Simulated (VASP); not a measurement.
These are PBEsol GGA, VASP's PBE PAW potentials (set 64) (plane waves; VASP 6.6.1) values and carry that method's errors.

VASP input:

### INCAR
```
ISMEAR=1   ! Methfessel-Paxton
EDIFF=1E-6
LASPH=.True.   ! aspherical one-centre terms
PREC=Accurate
NELM=100   ! most electronic steps
SIGMA=0.1
ENCUT=500
LCHARG=.False.
EDIFFG=-0.02
SYSTEM=TlBr
NSW=40   ! most ionic steps
PSTRESS=450   ! kbar
LMAXMIX=4   ! l cut-off of mixed one-centre charges
LREAL=.False.
ISIF=3
GGA=PS   ! PBEsol
IBRION=2
ALGO=Normal   ! blocked Davidson
LWAVE=.False.
```

**POSCAR**
```
TlBr
1
    3.3262646004    -0.0000000000     0.0000000000
    0.0000000000     3.3262646004     0.0000000000
   -0.0000000000     0.0000000000     3.3262646004
Tl Br
1 1
Direct
  0.0000000000   0.0000000000   0.0000000000
  0.5000000000   0.5000000000   0.5000000000
```

KPOINTS:
```
kpoints
0
gamma
  11 11 11
```

POTCAR, in this order: Tl_d Br (PBE.64 set). Program: vasp_std.

Output of the run:

OUTCAR:
```
 ion  position               nearest neighbor table
   1  0.000  0.000  0.000-   2 2.88   2 2.88   2 2.88   2 2.88   2 2.88   2 2.88   2 2.88   2 2.88
  LATTYP: Found a simple cubic cell.
 ALAT       =     3.3262646004
 Subroutine PRICEL returns:
 Original cell was already a primitive cell.
 Subroutine GETGRP returns: Found 48 space group operations
The static configuration has the point symmetry O_h .
The dynamic configuration has the point symmetry O_h .
 Subroutine INISYM returns: Found 48 space group operations
 Subroutine IBZKPT returns following result:
 Found     56 irreducible k-points:

 Following reciprocal coordinates:
            Coordinates               Weight
  0.000000  0.000000  0.000000      1.000000
  0.090909  0.000000  0.000000      6.000000
  0.181818  0.000000  0.000000      6.000000
  0.272727  0.000000  0.000000      6.000000
  0.363636  0.000000  0.000000      6.000000
  0.454545  0.000000  0.000000      6.000000
  0.090909  0.090909  0.000000     12.000000
  0.181818  0.090909  0.000000     24.000000
  0.272727  0.090909  0.000000     24.000000
  0.363636  0.090909  0.000000     24.000000
  0.454545  0.090909  0.000000     24.000000
  0.181818  0.181818  0.000000     12.000000
  0.272727  0.181818  0.000000     24.000000
  0.363636  0.181818  0.000000     24.000000
  0.454545  0.181818  0.000000     24.000000
  0.272727  0.272727  0.000000     12.000000
  0.363636  0.272727  0.000000     24.000000
  0.454545  0.272727  0.000000     24.000000
  0.363636  0.363636  0.000000     12.000000
  0.454545  0.363636  0.000000     24.000000
  0.454545  0.454545  0.000000     12.000000
  0.090909  0.090909  0.090909      8.000000
  0.181818  0.090909  0.090909     24.000000
  0.272727  0.090909  0.090909     24.000000
  0.363636  0.090909  0.090909     24.000000
  0.454545  0.090909  0.090909     24.000000
  0.181818  0.181818  0.090909     24.000000
  0.272727  0.181818  0.090909     48.000000
  0.363636  0.181818  0.090909     48.000000
  0.454545  0.181818  0.090909     48.000000
  0.272727  0.272727  0.090909     24.000000
  0.363636  0.272727  0.090909     48.000000
  0.454545  0.272727  0.090909     48.000000
  0.363636  0.363636  0.090909     24.000000
  0.454545  0.363636  0.090909     48.000000
  0.454545  0.454545  0.090909     24.000000
  0.181818  0.181818  0.181818      8.000000
  0.272727  0.181818  0.181818     24.000000
  0.363636  0.181818  0.181818     24.000000
  0.454545  0.181818  0.181818     24.000000
   k-points           NKPTS =     56   k-points in BZ     NKDIM =     56   number of bands    NBANDS=     14
   number of dos      NEDOS =    301   number of ions     NIONS =      2
   total plane-waves  NPLWV =  13824
   dimension x,y,z NGX =    24 NGY =   24 NGZ =   24
   dimension x,y,z NGXF=    48 NGYF=   48 NGZF=   48
   ions per type =               1   1
   PREC   = accura    normal or accurate (medium, high low for compatibility)
   ISTART =      0    job   : 0-new  1-cont  2-samecut
   ICHARG =      2    charge: 1-file 2-atom 10-const
   ISPIN  =      1    spin polarized calculation?
   LNONCOLLINEAR =      F non collinear calculations
   LSORBIT =      F    spin-orbit coupling
   INIWAV =      1    electr: 0-lowe 1-rand  2-diag
   ENCUT  =  500.0 eV  36.75 Ry    6.06 a.u.   6.06  6.06  6.06*2*pi/ulx,y,z
   NELM   =    100;   NELMIN=  2; NELMDL= -5     # of ELM steps
   EDIFF  = 0.1E-05   stopping-criterion for ELM
   LREAL  =      F    real-space projection
   NLSPLINE    = F    spline interpolate recip. space projectors
   LMAXMIX     =    4 max onsite mixed and CHGCAR
   VOSKOWN=      0    Vosko Wilk Nusair interpolation
...
```

### OSZICAR
```
       N       E                     dE             d eps       ncg     rms          rms(c)
DAV:   1     0.103023139053E+03    0.10302E+03   -0.10621E+04  1632   0.130E+03
DAV:   2    -0.128111492282E+01   -0.10430E+03   -0.10209E+03  1964   0.274E+02
DAV:   3    -0.408605824255E+01   -0.28049E+01   -0.28016E+01  1778   0.419E+01
DAV:   4    -0.409674859889E+01   -0.10690E-01   -0.10690E-01  1862   0.308E+00
DAV:   5    -0.409682750257E+01   -0.78904E-04   -0.78905E-04  1754   0.252E-01    0.133E+01
DAV:   6    -0.400887538474E+01    0.87952E-01   -0.15519E-01  1658   0.377E+00    0.807E+00
DAV:   7    -0.400137229973E+01    0.75031E-02   -0.84521E-02  1742   0.237E+00    0.103E+00
DAV:   8    -0.399884609332E+01    0.25262E-02   -0.16081E-02  1652   0.123E+00    0.134E-01
DAV:   9    -0.399890989588E+01   -0.63803E-04   -0.94918E-04  1718   0.250E-01    0.767E-02
DAV:  10    -0.399889799556E+01    0.11900E-04   -0.89034E-05  1712   0.107E-01    0.230E-02
DAV:  11    -0.399889628395E+01    0.17116E-05   -0.11001E-05  1682   0.313E-02    0.562E-03
DAV:  12    -0.399889606120E+01    0.22275E-06   -0.26243E-06  1316   0.164E-02
   1 F= 0.63375755E+01 E0= 0.63376793E+01  d E =0.633758E+01
```

OUTCAR:
```
------------------------ aborting loop because EDIFF is reached ----------------------------------------
  FORCE on cell =-STRESS in cart. coord.  units (eV):
  Direction    XX          YY          ZZ          XY          YZ          ZX
  --------------------------------------------------------------------------------------
  Total       10.3111631     10.3111631     10.3111631      0.0000000     -0.0000000      0.0000000
  in kB      448.8981943    448.8981943    448.8981943      0.0000000     -0.0000000      0.0000000
  external PRESSURE =      -1.1018057 kB  Pullay stress =     450.0000000 kB
  volume of cell :       36.80
      direct lattice vectors                 reciprocal lattice vectors
     3.326264600  0.000000000  0.000000000     0.300637538  0.000000000  0.000000000
     0.000000000  3.326264600  0.000000000     0.000000000  0.300637538  0.000000000
     0.000000000  0.000000000  3.326264600     0.000000000  0.000000000  0.300637538
  FREE ENERGIE OF THE ION-ELECTRON SYSTEM (eV)
  ---------------------------------------------------
  free  energy   TOTEN  =        -3.9988960612 eV

  energy  without entropy=       -3.9985846540  energy(sigma->0) =       -3.99879226
  enthalpy is  TOTEN    =         6.3375754735 eV   P V=       10.3364715347

 reached required accuracy - stopping structural energy minimisation
```
(Selected blocks of OUTCAR.)

The compound is TlBr in the CsCl type structure. It was relaxed first under an external pressure of 45 GPa.
